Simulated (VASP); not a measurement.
OSZICAR of a VASP run on Na2S (antifluorite):

### OSZICAR
```
       N       E                     dE             d eps       ncg     rms          rms(c)
DAV:   1     0.132075415551E+03    0.13208E+03   -0.95032E+03   280   0.128E+03
DAV:   2    -0.692471271414E+00   -0.13277E+03   -0.12964E+03   322   0.334E+02
DAV:   3    -0.106384421888E+02   -0.99460E+01   -0.98673E+01   328   0.953E+01
DAV:   4    -0.108212456173E+02   -0.18280E+00   -0.18271E+00   358   0.131E+01
DAV:   5    -0.108249901932E+02   -0.37446E-02   -0.37445E-02   382   0.191E+00    0.369E+00
DAV:   6    -0.100163324604E+02    0.80866E+00   -0.17822E+00   314   0.669E+00    0.299E+00
DAV:   7    -0.996336547581E+01    0.52967E-01   -0.23678E-01   310   0.245E+00    0.194E+00
DAV:   8    -0.997222859277E+01   -0.88631E-02   -0.17526E-02   298   0.126E+00    0.546E-01
DAV:   9    -0.997233247652E+01   -0.10388E-03   -0.68141E-04   358   0.219E-01    0.371E-01
DAV:  10    -0.997412503387E+01   -0.17926E-02   -0.30269E-03   280   0.343E-01    0.103E-01
DAV:  11    -0.997416470838E+01   -0.39675E-04   -0.10439E-04   334   0.106E-01    0.165E-02
DAV:  12    -0.997418578124E+01   -0.21073E-04   -0.50505E-05   286   0.342E-02    0.190E-02
DAV:  13    -0.997418494818E+01    0.83306E-06   -0.64320E-06   334   0.134E-02
   1 F= -.99741849E+01 E0= -.99741849E+01  d E =-.997418E+01
       N       E                     dE             d eps       ncg     rms          rms(c)
DAV:   1    -0.997625952497E+01   -0.20737E-02   -0.46909E-02   340   0.377E+00    0.298E-01
DAV:   2    -0.997482791165E+01    0.14316E-02   -0.23536E-03   346   0.587E-01    0.134E-01
DAV:   3    -0.997449651240E+01    0.33140E-03   -0.57994E-04   328   0.341E-01    0.570E-02
DAV:   4    -0.997445539847E+01    0.41114E-04   -0.22028E-05   328   0.365E-02    0.229E-02
DAV:   5    -0.997444851055E+01    0.68879E-05   -0.11703E-06   208   0.940E-03    0.833E-03
DAV:   6    -0.997444814634E+01    0.36422E-06   -0.32011E-07   158   0.108E-02
   2 F= -.99744481E+01 E0= -.99744481E+01  d E =-.263198E-03
```

### Question
Which electronic solver shows in the log?

### Answer
It is blocked Davidson (ALGO = Normal, or the opening steps of other solvers). The INCAR had ALGO = Normal.

### Question
Can the final energy be trusted as converged?

### Answer
The calculation finished and met its thresholds. It stopped with EDIFF = 1E-6, NELM = 100, NSW = 60 and EDIFFG = -0.02 after 2 ionic steps (PBE GGA, plane waves, VASP's PBE PAW potentials (set 64)).

The compound is Na2S in the antifluorite structure. This run relaxes it. Symmetry was kept, so distortions that lower it aren't found. The start is the ideal cell with a = 6.54 Å.
